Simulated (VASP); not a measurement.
Method: PBE GGA, VASP's PBE PAW potentials (set 64) (plane waves; VASP).

VASP ran on this input.

INCAR:
```
SYSTEM  =  AlZn35O36
PREC  =  Normal; ENCUT  =  400; LREAL  =  Auto
LASPH  =  .TRUE.; ISYM  =  0; NELECT  =  638.0
EDIFF  =  1E-5; NELM  =  100; NELMIN  =  4
ALGO  =  Fast; LMAXMIX  =  4
ISMEAR  =  0; SIGMA  =  0.05
GGA  =  PE
IBRION  =  2; NSW  =  60; ISIF  =  2
EDIFFG  =  -0.03
LWAVE  =  .TRUE.; LCHARG  =  .FALSE.
```

File POSCAR:
```
AlZn35O36
1
    4.9323206973    -8.5430314063     0.0000000000
    4.9323206973     8.5430314063     0.0000000000
    0.0000000000     0.0000000000    10.5847754337
Zn O Al
35 36 1
Direct
  0.2222220000   0.1111110000   0.2500000000
  0.1111110000   0.2222220000   0.0000000000
  0.2222220000   0.1111110000   0.7500000000
  0.1111110000   0.2222220000   0.5000000000
  0.2222220000   0.4444440000   0.2500000000
  0.1111110000   0.5555560000   0.0000000000
  0.2222220000   0.4444440000   0.7500000000
  0.1111110000   0.5555560000   0.5000000000
  0.2222220000   0.7777780000   0.2500000000
  0.1111110000   0.8888890000   0.0000000000
  0.2222220000   0.7777780000   0.7500000000
  0.1111110000   0.8888890000   0.5000000000
  0.5555560000   0.1111110000   0.2500000000
  0.4444440000   0.2222220000   0.0000000000
  0.5555560000   0.1111110000   0.7500000000
  0.4444440000   0.2222220000   0.5000000000
  0.5555560000   0.4444440000   0.2500000000
  0.4444440000   0.5555560000   0.0000000000
  0.5555560000   0.4444440000   0.7500000000
  0.5555560000   0.7777780000   0.2500000000
  0.4444440000   0.8888890000   0.0000000000
  0.5555560000   0.7777780000   0.7500000000
  0.4444440000   0.8888890000   0.5000000000
  0.8888890000   0.1111110000   0.2500000000
  0.7777780000   0.2222220000   0.0000000000
  0.8888890000   0.1111110000   0.7500000000
  0.7777780000   0.2222220000   0.5000000000
  0.8888890000   0.4444440000   0.2500000000
  0.7777780000   0.5555560000   0.0000000000
  0.8888890000   0.4444440000   0.7500000000
  0.7777780000   0.5555560000   0.5000000000
  0.8888890000   0.7777780000   0.2500000000
  0.7777780000   0.8888890000   0.0000000000
  0.8888890000   0.7777780000   0.7500000000
  0.7777780000   0.8888890000   0.5000000000
  0.2222220000   0.1111110000   0.4410000000
  0.1111110000   0.2222220000   0.1910000000
  0.2222220000   0.1111110000   0.9410000000
  0.1111110000   0.2222220000   0.6910000000
  0.2230370000   0.4445880000   0.4365480000
  0.1111110000   0.5555560000   0.1910000000
  0.2222220000   0.4444440000   0.9410000000
  0.1111110000   0.5555560000   0.6910000000
  0.2222220000   0.7777780000   0.4410000000
  0.1111110000   0.8888890000   0.1910000000
  0.2222220000   0.7777780000   0.9410000000
  0.1111110000   0.8888890000   0.6910000000
  0.5555560000   0.1111110000   0.4410000000
  0.4444440000   0.2222220000   0.1910000000
  0.5555560000   0.1111110000   0.9410000000
  0.4444440000   0.2222220000   0.6910000000
  0.5520270000   0.4441260000   0.4382520000
  0.4444440000   0.5555560000   0.1910000000
  0.5555560000   0.4444440000   0.9410000000
  0.4470010000   0.5578400000   0.6929260000
  0.5553270000   0.7725700000   0.4416310000
  0.4444440000   0.8888890000   0.1910000000
  0.5555560000   0.7777780000   0.9410000000
  0.4444440000   0.8888890000   0.6910000000
  0.8888890000   0.1111110000   0.4410000000
  0.7777780000   0.2222220000   0.1910000000
  0.8888890000   0.1111110000   0.9410000000
  0.7777780000   0.2222220000   0.6910000000
  0.8888890000   0.4444440000   0.4410000000
  0.7777780000   0.5555560000   0.1910000000
  0.8888890000   0.4444440000   0.9410000000
  0.7777780000   0.5555560000   0.6910000000
  0.8888890000   0.7777780000   0.4410000000
  0.7777780000   0.8888890000   0.1910000000
  0.8888890000   0.7777780000   0.9410000000
  0.7777780000   0.8888890000   0.6910000000
  0.4398020000   0.5552580000   0.4992950000
```

**KPOINTS**
```
Automatic mesh
0
Gamma
1 1 1
0 0 0
```

POTCAR, in this order: Zn O Al (PBE.64 set). Program: vasp_gam.

Task: What will the output report for the number of irreducible k-points (NKPTS), largest plane-wave count, FFT grid (NGX, NGY, NGZ)?

Result: 
```yaml
number of irreducible k-points (NKPTS): 1
largest_plane_wave_count: 8073
FFT grid (NGX, NGY, NGZ): 48 × 48 × 54
```

The cell is a supercell with a defect, built from ZnO (wurtzite): Al_Zn, charge +1. The run is not spin-polarised, so no state with unpaired spins was tried.
